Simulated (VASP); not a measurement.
The input files of a VASP run:

**INCAR**
```
SYSTEM = MgI2
PREC = Accurate
ENCUT = 400
EDIFF = 1E-6
NELM = 100
ALGO = Normal
LREAL = .FALSE.
LASPH = .TRUE.
ISMEAR = 0
SIGMA = 0.05
GGA = PE
LMAXMIX = 4
LWAVE = .FALSE.
LCHARG = .FALSE.
ISIF = 2
IBRION = 2
NSW = 40
EDIFFG = 0.01
```

### POSCAR
```
MgI2
1
    2.1165000000    -3.6658850000     0.0000000000
    2.1165000000     3.6658850000     0.0000000000
    0.0000000000     0.0000000000     6.9972000000
Mg I
1 2
Direct
  0.0215290532   0.0351683245   0.0000000000
  0.3333330000   0.6666670000   0.2420000000
  0.6666670000   0.3333330000   0.7580000000
```

KPOINTS:
```
Automatic mesh
0
Gamma
5 5 3
0 0 0
```

POTCAR, in this order: Mg I (PBE.64 set). Program: vasp_std.

Does this input run properly? What does VASP do?

There is a fault: EDIFFG is positive, so the stop tests the energy change and not the forces. The run ends without an error. Against the sound run, the energy per atom (σ→0) rises by 0.001 eV/atom; the pressure decreases by 0.08 GPa; the largest force increases by 0.119 eV/Å.

### standard output
```
 POSCAR found type information on POSCAR MgI
 POSCAR found :  2 types and       3 ions
 Reading from existing POTCAR
 Reading from existing POTCAR
 LDA part: xc-table for (Slater+PW92), standard interpolation
 POSCAR, INCAR and KPOINTS ok, starting setup
 WAVECAR not read
 entering main loop
       N       E                     dE             d eps       ncg     rms          rms(c)
DAV:   1     0.718800015256E+02    0.71880E+02   -0.49976E+03   920   0.835E+02
DAV:   2    -0.249943612536E+01   -0.74379E+02   -0.69560E+02  1388   0.141E+02
DAV:   3    -0.777592732076E+01   -0.52765E+01   -0.52569E+01  1156   0.448E+01
DAV:   4    -0.787305146103E+01   -0.97124E-01   -0.97102E-01  1160   0.771E+00
DAV:   5    -0.787475151927E+01   -0.17001E-02   -0.17000E-02  1152   0.100E+00    0.375E+00
DAV:   6    -0.772202037421E+01    0.15273E+00   -0.17483E-01   952   0.230E+00    0.263E+00
DAV:   7    -0.769196476475E+01    0.30056E-01   -0.14909E-01  1044   0.216E+00    0.812E-01
DAV:   8    -0.769040897556E+01    0.15558E-02   -0.97620E-03  1064   0.618E-01    0.249E-01
DAV:   9    -0.769055714967E+01   -0.14817E-03   -0.11518E-03  1140   0.246E-01    0.887E-02
DAV:  10    -0.769054558707E+01    0.11563E-04   -0.30073E-05  1116   0.462E-02    0.481E-02
DAV:  11    -0.769055041604E+01   -0.48290E-05   -0.18057E-05  1068   0.324E-02    0.255E-02
DAV:  12    -0.769055126951E+01   -0.85348E-06   -0.13092E-06   824   0.867E-03
   1 F= -.76905513E+01 E0= -.76905513E+01  d E =-.769055E+01
 curvature:   0.00 expect dE= 0.000E+00 dE for cont linesearch  0.000E+00
 trial: gam= 0.00000 g(F)=  0.751E-02 g(S)=  0.000E+00 ort = 0.000E+00 (trialstep = 0.100E+01)
 search vector abs. value=  0.751E-02
 bond charge predicted
       N       E                     dE             d eps       ncg     rms          rms(c)
DAV:   1    -0.769686807807E+01   -0.63177E-02   -0.17680E-01   928   0.250E+00    0.164E-01
DAV:   2    -0.769753246957E+01   -0.66439E-03   -0.72864E-03  1124   0.592E-01    0.591E-02
DAV:   3    -0.769752197689E+01    0.10493E-04   -0.82282E-05  1076   0.841E-02    0.433E-02
DAV:   4    -0.769751705496E+01    0.49219E-05   -0.26496E-05  1120   0.359E-02    0.165E-02
DAV:   5    -0.769751848840E+01   -0.14334E-05   -0.52683E-06  1076   0.149E-02    0.320E-03
DAV:   6    -0.769751867988E+01   -0.19148E-06   -0.11230E-07   568   0.302E-03
   2 F= -.76975187E+01 E0= -.76975187E+01  d E =-.696741E-02
 ZBRENT: can't locate minimum, use default step
 trial-energy change:   -0.006967  1 .order   -0.006955   -0.007509   -0.006401
 step:   4.0000(harm=  6.7735)  dis= 0.03661  next Energy=    -7.715983 (dE=-0.254E-01)
 bond charge predicted
       N       E                     dE             d eps       ncg     rms          rms(c)
DAV:   1    -0.770551146426E+01   -0.79930E-02   -0.15930E+00   920   0.753E+00    0.516E-01
DAV:   2    -0.771153579424E+01   -0.60243E-02   -0.66175E-02  1132   0.178E+00    0.170E-01
DAV:   3    -0.771144266910E+01    0.93125E-04   -0.75232E-04  1080   0.254E-01    0.125E-01
DAV:   4    -0.771139454221E+01    0.48127E-04   -0.22959E-04  1128   0.106E-01    0.472E-02
DAV:   5    -0.771140395789E+01   -0.94157E-05   -0.45916E-05  1072   0.440E-02    0.958E-03
DAV:   6    -0.771140494773E+01   -0.98984E-06   -0.10324E-06   812   0.902E-03
   3 F= -.77114049E+01 E0= -.77114049E+01  d E =-.208537E-01
 curvature:  -2.61 expect dE=-0.327E-02 dE for cont linesearch -0.263E-02
 trial: gam=-0.19930 g(F)=  0.125E-02 g(S)=  0.000E+00 ort = 0.275E-02 (trialstep = 0.160E+01)
 search vector abs. value=  0.456E-03
 reached required accuracy - stopping structural energy minimisation
```

**OUTCAR**
```
------------------------ aborting loop because EDIFF is reached ----------------------------------------
  FORCE on cell =-STRESS in cart. coord.  units (eV):
  Direction    XX          YY          ZZ          XY          YZ          ZX
  --------------------------------------------------------------------------------------
  Total       -0.0987706     -0.1107654      0.3710436      0.0053794     -0.0033059     -0.0040774
  in kB       -1.4574269     -1.6344193      5.4750007      0.0793762     -0.0487806     -0.0601654
  external PRESSURE =       0.7943848 kB  Pullay stress =       0.0000000 kB
  volume of cell :      108.58
      direct lattice vectors                 reciprocal lattice vectors
     2.116500000 -3.665885000  0.000000000     0.236239074 -0.136392713  0.000000000
     2.116500000  3.665885000  0.000000000     0.236239074  0.136392713  0.000000000
     0.000000000  0.000000000  6.997200000     0.000000000  0.000000000  0.142914309
 POSITION                                       TOTAL-FORCE (eV/Angst)
 -----------------------------------------------------------------------------------
      0.07765      0.03235      6.99596        -0.115584     -0.048154      0.011063
      2.14110      1.23418      1.65795         0.055728      0.022283     -0.039358
      2.13425     -1.21653      5.34049         0.059855      0.025871      0.028295
 -----------------------------------------------------------------------------------
    total drift:                               -0.000785     -0.000327     -0.000096
  FREE ENERGIE OF THE ION-ELECTRON SYSTEM (eV)
  ---------------------------------------------------
  free  energy   TOTEN  =        -7.7114049477 eV

  energy  without entropy=       -7.7114049477  energy(sigma->0) =       -7.71140495

 reached required accuracy - stopping structural energy minimisation
```
(Selected blocks of OUTCAR.)

To mend it, set EDIFFG = -0.01.

The mended run (PBE GGA, plane waves, VASP's PBE PAW potentials (set 64)) converges, and its OSZICAR ends with
```
  10 F= -.77156142E+01 E0= -.77156142E+01  d E =-.383249E-04
```

The compound is MgI2 in the 1T layered structure. In the starting cell atoms are displaced from their ideal sites.
